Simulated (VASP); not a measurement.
OSZICAR of a VASP run on MoSe2 (2H layered):

**OSZICAR**
```
       N       E                     dE             d eps       ncg     rms          rms(c)
DAV:   1     0.289431324347E+03    0.28943E+03   -0.26144E+04  2032   0.130E+03
DAV:   2    -0.109299278001E+03   -0.39873E+03   -0.38993E+03  2171   0.348E+02
DAV:   3    -0.130874311929E+03   -0.21575E+02   -0.21351E+02  2180   0.694E+01
DAV:   4    -0.131409161456E+03   -0.53485E+00   -0.53271E+00  2175   0.100E+01
DAV:   5    -0.131421013158E+03   -0.11852E-01   -0.11844E-01  2270   0.137E+00    0.251E+01
DAV:   6    -0.123008347255E+03    0.84127E+01   -0.24043E+01  1993   0.303E+01    0.763E+00
DAV:   7    -0.119330439779E+03    0.36779E+01   -0.13207E+01  1964   0.155E+01    0.503E+00
DAV:   8    -0.116999261309E+03    0.23312E+01   -0.24158E+00  2159   0.801E+00    0.203E+00
DAV:   9    -0.116005732511E+03    0.99353E+00   -0.39801E-01  2259   0.371E+00    0.150E+00
DAV:  10    -0.114709390560E+03    0.12963E+01   -0.31005E-01  2205   0.398E+00    0.388E-01
DAV:  11    -0.113511321436E+03    0.11981E+01   -0.15300E-01  1946   0.224E+00    0.235E-01
DAV:  12    -0.113456400520E+03    0.54921E-01   -0.28100E-02  2110   0.119E+00    0.175E-01
DAV:  13    -0.113338486979E+03    0.11791E+00   -0.12440E-02  1904   0.748E-01    0.154E-01
DAV:  14    -0.113556374257E+03   -0.21789E+00   -0.26789E-01  1785   0.289E+00    0.229E-01
DAV:  15    -0.113573715290E+03   -0.17341E-01   -0.19819E-02  2121   0.886E-01    0.141E-01
DAV:  16    -0.113562245624E+03    0.11470E-01   -0.13805E-02  1963   0.683E-01    0.172E-01
DAV:  17    -0.113575679633E+03   -0.13434E-01   -0.12605E-02  1950   0.616E-01    0.716E-02
DAV:  18    -0.113575643263E+03    0.36371E-04   -0.64677E-03  1906   0.551E-01    0.791E-02
DAV:  19    -0.113578000443E+03   -0.23572E-02   -0.75899E-04  2086   0.194E-01    0.813E-02
DAV:  20    -0.113577764180E+03    0.23626E-03   -0.52923E-04  1967   0.118E-01    0.417E-02
DAV:  21    -0.113578255377E+03   -0.49120E-03   -0.94813E-05  1855   0.547E-02    0.414E-02
DAV:  22    -0.113578321885E+03   -0.66508E-04   -0.42827E-06  1225   0.149E-02    0.394E-02
DAV:  23    -0.113578598597E+03   -0.27671E-03   -0.74978E-05  1863   0.472E-02    0.226E-02
DAV:  24    -0.113578747843E+03   -0.14925E-03   -0.12432E-04  1761   0.682E-02    0.985E-03
DAV:  25    -0.113578745003E+03    0.28398E-05   -0.69622E-06  1120   0.216E-02
   1 F= -.11357875E+03 E0= -.11357875E+03  d E =-.113579E+03
       N       E                     dE             d eps       ncg     rms          rms(c)
DAV:   1    -0.113722106104E+03   -0.14336E+00   -0.20425E+01  1736   0.174E+01    0.336E+00
DAV:   2    -0.113841460610E+03   -0.11935E+00   -0.84963E-01  1953   0.357E+00    0.117E+00
DAV:   3    -0.113867018190E+03   -0.25558E-01   -0.25792E-02  2029   0.100E+00    0.802E-01
DAV:   4    -0.113868494889E+03   -0.14767E-02   -0.15616E-02  2222   0.636E-01    0.319E-01
DAV:   5    -0.113868159759E+03    0.33513E-03   -0.74374E-03  2058   0.418E-01    0.485E-02
DAV:   6    -0.113868028135E+03    0.13162E-03   -0.49367E-04  1830   0.107E-01    0.432E-02
DAV:   7    -0.113868276173E+03   -0.24804E-03   -0.12724E-04  1730   0.790E-02    0.101E-02
DAV:   8    -0.113868274767E+03    0.14063E-05   -0.18349E-05  1431   0.248E-02
   2 F= -.11386827E+03 E0= -.11386827E+03  d E =-.289530E+00
       N       E                     dE             d eps       ncg     rms          rms(c)
DAV:   1    -0.113874399574E+03   -0.61234E-02   -0.25197E+00  1736   0.615E+00    0.115E+00
DAV:   2    -0.113886908865E+03   -0.12509E-01   -0.10228E-01  1995   0.125E+00    0.452E-01
DAV:   3    -0.113890940762E+03   -0.40319E-02   -0.48633E-03  1871   0.457E-01    0.288E-01
DAV:   4    -0.113891314807E+03   -0.37405E-03   -0.25498E-03  2345   0.259E-01    0.918E-02
DAV:   5    -0.113891201800E+03    0.11301E-03   -0.12065E-03  1997   0.161E-01    0.122E-02
DAV:   6    -0.113891195022E+03    0.67776E-05   -0.80639E-05  1813   0.427E-02
   3 F= -.11389120E+03 E0= -.11389120E+03  d E =-.312450E+00
```

Task: Which electronic solver shows in the log?

Result: It is blocked Davidson (ALGO = Normal, or the opening steps of other solvers). The INCAR had ALGO = Normal.

Task: Can the final energy be trusted as converged?

Result: The calculation finished and met its thresholds. It stopped with EDIFF = 1E-5, NELM = 100, NSW = 20 and EDIFFG = -0.03 after 3 ionic steps (r2SCAN meta-GGA, plane waves, VASP's PBE PAW potentials (set 64)).

The compound is MoSe2 in the 2H layered structure. This run relaxes the ions in a fixed cell. Symmetry was kept, so distortions that lower it aren't found.
